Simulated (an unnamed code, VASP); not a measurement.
# Ga2SnSe5 (1T-SnSe2 under alpha-Ga2Se3 ferroelectric layer, AC): VASP beside the unnamed code, part 2 of 2

Wanted: the spread between two codes on one cell, functional and k mesh. The structure shown is the start of the unnamed-code relaxation below; VASP solves that cell, so the two are compared at the walk's first step.

VASP 6.6.1 and the unnamed code.

So far: The structure; the unnamed code: relaxation, PBE with D3(BJ); VASP: single point, PBE with D3(BJ), start cell.

### 3. VASP: single point, PBE with D3(BJ), start cell (continued)

Level of this step: PBE with D3(BJ); plane waves and PAW (Se, Sn_d, Ga_d) (VASP).

Numbers of over 12 decimals in the logs are rounded to 6 here.

From OUTCAR (step 3):

```text
ion  position               nearest neighbor table
   1  0.667  0.333  0.392-   6 2.46   6 2.46   6 2.46
   2  0.333  0.667  0.431-   6 2.46   6 2.46   6 2.46
   3  0.667  0.333  0.488-   7 2.55   7 2.55   7 2.55
   4  0.000  0.000  0.555-   7 2.42   8 2.78   8 2.78   8 2.78
   5  0.667  0.333  0.608-   8 2.55   8 2.55   8 2.55
   6  0.000  0.000  0.411-   2 2.46   2 2.46   2 2.46   1 2.46   1 2.46   1 2.46
   7  0.000  0.000  0.510-   4 2.42   3 2.55   3 2.55   3 2.55
   8  0.333  0.667  0.585-   5 2.55   5 2.55   5 2.55   4 2.78   4 2.78   4 2.78

  LATTYP: Found a hexagonal cell.
 ALAT       =     3.8550000000
 C/A-ratio  =    14.1584012970

 Subroutine GETGRP returns: Found  6 space group operations
 (whereof  6 operations were pure point group operations)

The static configuration has the point symmetry C_3v.

 Found     19 irreducible k-points:

   k-points           NKPTS =     19   k-points in BZ     NKDIM =     19   number of bands    NBANDS=     43

   dimension x,y,z NGX =    28 NGY =   28 NGZ =  360
   dimension x,y,z NGXF=    56 NGYF=   56 NGZF=  720

   ENCUT  =  400.0 eV  29.40 Ry    5.42 a.u.   6.29  6.29 89.01*2*pi/ulx,y,z

   NELECT =      70.0000    total number of electrons

 k-points in reciprocal lattice and weights: Automatic mesh
   0.00000000  0.00000000  0.00000000       0.007
   0.08333333  0.00000000  0.00000000       0.042
   0.16666667  0.00000000  0.00000000       0.042
   0.25000000  0.00000000  0.00000000       0.042
   0.33333333  0.00000000  0.00000000       0.042
   0.41666667  0.00000000  0.00000000       0.042
   0.50000000  0.00000000  0.00000000       0.021
   0.08333333  0.08333333  0.00000000       0.042
   0.16666667  0.08333333  0.00000000       0.083
[...]
0.33333333  0.25000000  0.00000000       0.083
   0.33333333  0.33333333  0.00000000       0.014

 dipolmoment           0.000000      0.000000      0.058445 electrons x Angstroem

 average (electrostatic) potential at core
       1 -61.2893       2 -61.3116       3 -61.2592       4 -60.4377       5 -60.4245
       6-110.7306       7 -73.4600       8 -72.9817

 E-fermi :  -2.7287

 k-point     1 :       0.0000    0.0000    0.0000
  band No.  band energies     occupation
    ...
     32      -3.3504      1.99999
     33      -3.3504      1.99999
     34      -2.9677      1.98337
     35      -2.9677      1.98337
     36      -2.7643      1.34163
     37      -1.7598      0.00000
     38      -1.1036      0.00000
     39      -0.7901      0.00000
     40       0.6606      0.00000
     41       0.6606      0.00000
    ...

 k-point     2 :       0.0833    0.0000    0.0000
  band No.  band energies     occupation
    ...
     31      -3.9240      2.00000
     32      -3.7433      2.00000
     33      -3.5628      2.00000
     34      -3.2128      1.99988
     35      -2.8939      1.92912
     36      -2.1978      0.00005
     37      -1.4347      0.00000
     38      -0.7422      0.00000
     39      -0.6087      0.00000
     40       0.5614      0.00000
    ...

 k-point     3 :       0.1667    0.0000    0.0000
  band No.  band energies     occupation
    ...
     31      -4.2736      2.00000
     32      -3.9441      2.00000
     33      -3.7241      2.00000
     34      -3.5431      2.00000
     35      -2.8714      1.89108
     36      -1.4712      0.00000
     37      -1.0852      0.00000
     38      -0.4233      0.00000
     39      -0.2803      0.00000
     40       0.8246      0.00000
    ...

 Edisp (eV)   -2.36072

  Total      12.88258    12.88259     7.23768    -0.00000     0.00000     0.00000
  in kB      29.38296    29.38296    16.50791    -0.00000     0.00000     0.00000
  external pressure =       25.09 kB  Pullay stress =        0.00 kB

  energy-cutoff  :      400.00
  volume of cell :      702.45
      direct lattice vectors                 reciprocal lattice vectors
     3.855000000  0.000000000  0.000000000     0.259403372  0.149766604  0.000000000
    -1.927500000  3.338528000  0.000000000     0.000000000  0.299533207  0.000000000
     0.000000000  0.000000000 54.580637000     0.000000000  0.000000000  0.018321516

 POSITION                                       TOTAL-FORCE (eV/Angst)
 -----------------------------------------------------------------------------------
      1.92750      1.11284     21.40000        -0.000000     -0.000000     -5.363582
      0.00000      2.22568     23.51049        -0.000000      0.000000      5.377838
      1.92750      1.11284     26.61049        -0.000000      0.000000      0.793873
      0.00000      0.00000     30.27000        -0.000000     -0.000000     -0.180533
      1.92750      1.11284     33.18064         0.000000     -0.000000     -0.230352
      0.00000      0.00000     22.45525        -0.000000     -0.000000      0.023232
      0.00000      0.00000     27.85000         0.000000     -0.000000     -0.157374
      0.00000      2.22568     31.93064         0.000000     -0.000000     -0.263102
 -----------------------------------------------------------------------------------
    total drift:                               -0.000001     -0.000111      0.000687

  FREE ENERGIE OF THE ION-ELECTRON SYSTEM (eV)
  ---------------------------------------------------
  free  energy   TOTEN  =       -29.9550911035 eV

  energy  without entropy=      -29.9525864620  energy(sigma->0) =      -29.95383878

 vacuum level on the upper side and lower side of the slab         3.028         2.206

 total charge
# of ion       s       p       d       tot
------------------------------------------
    1        1.479   2.511   0.055   4.046
    2        1.481   2.510   0.057   4.048
    3        1.476   2.302   0.025   3.804
    4        1.471   2.325   0.024   3.820
    5        1.475   2.309   0.024   3.808
    6        1.055   1.336  10.277  12.668
    7        0.867   0.649   9.999  11.516
    8        0.815   0.604  10.015  11.434
--------------------------------------------------
tot         10.120  14.547  30.477  55.144

[... 3 further parts left out ...]
```

### 4. Comparison

Known differences besides the potentials themselves: the unnamed code cuts the interaction across the vacuum, VASP repeats the sheet with a dipole correction (LDIPOL); the data sets hold 120 valence electrons in the unnamed code (on its default PAW (the set named soft_2) files) and 70 in VASP; the cutoff is 420 eV in the unnamed code and 400 eV in VASP. Total energies have different zeros and are not compared.

Forces (eV/Å; atoms numbered as in POSCAR):

```
atom       unnamed x, y, z          VASP x, y, z
 Se1  0.000, 0.000, -5.344  0.000, 0.000, -5.364
 Se2   0.000, 0.000, 5.358   0.000, 0.000, 5.378
 Se3   0.000, 0.000, 0.814   0.000, 0.000, 0.794
 Se4  0.000, 0.000, -0.189  0.000, 0.000, -0.181
 Se5  0.000, 0.000, -0.248  0.000, 0.000, -0.230
 Sn6   0.000, 0.000, 0.027   0.000, 0.000, 0.023
 Ga7  0.000, 0.000, -0.161  0.000, 0.000, -0.157
 Ga8  0.000, 0.000, -0.257  0.000, 0.000, -0.263
```

The forces differ by 8.2 meV/Å r.m.s., which is 0.5 % of the r.m.s. force of 1.561 eV/Å (both taken over all components). Where the cell holds vacuum, a pressure given here is an average over it and none of the material.

### 5. Outcome

| Property | Result |
| --- | --- |
| r.m.s. force difference (single point, PBE with D3(BJ), start cell) | 0.52 % of the r.m.s. force |

In words: The r.m.s. force difference is 0.52 % of the r.m.s. force (single point, PBE with D3(BJ), start cell), within the 3 % picked in this series as the mark of a large difference. The data sets hold unlike numbers of valence electrons (120 in the unnamed code and 70 in VASP), so part of the differences may come from the potentials. Such differences can come from data sets, numerical settings and the points named under the comparisons, not from the functional's error against experiment.

[Lines on the potential files, build, host, timing and source positions are cut from VASP's logs without a mark.]

[Logs are printed without paths, hosts, clocks, repeated set-up lines and the standing remarks that a program may print on its own settings, such as how far it seeks lower states.]

[Hosts, paths, dates, database ids (printed as entryN), source tags and the programs' standing remarks are cut or masked in the printed files.]

[VASP runs that did not converge can be left out without a line of their own.]
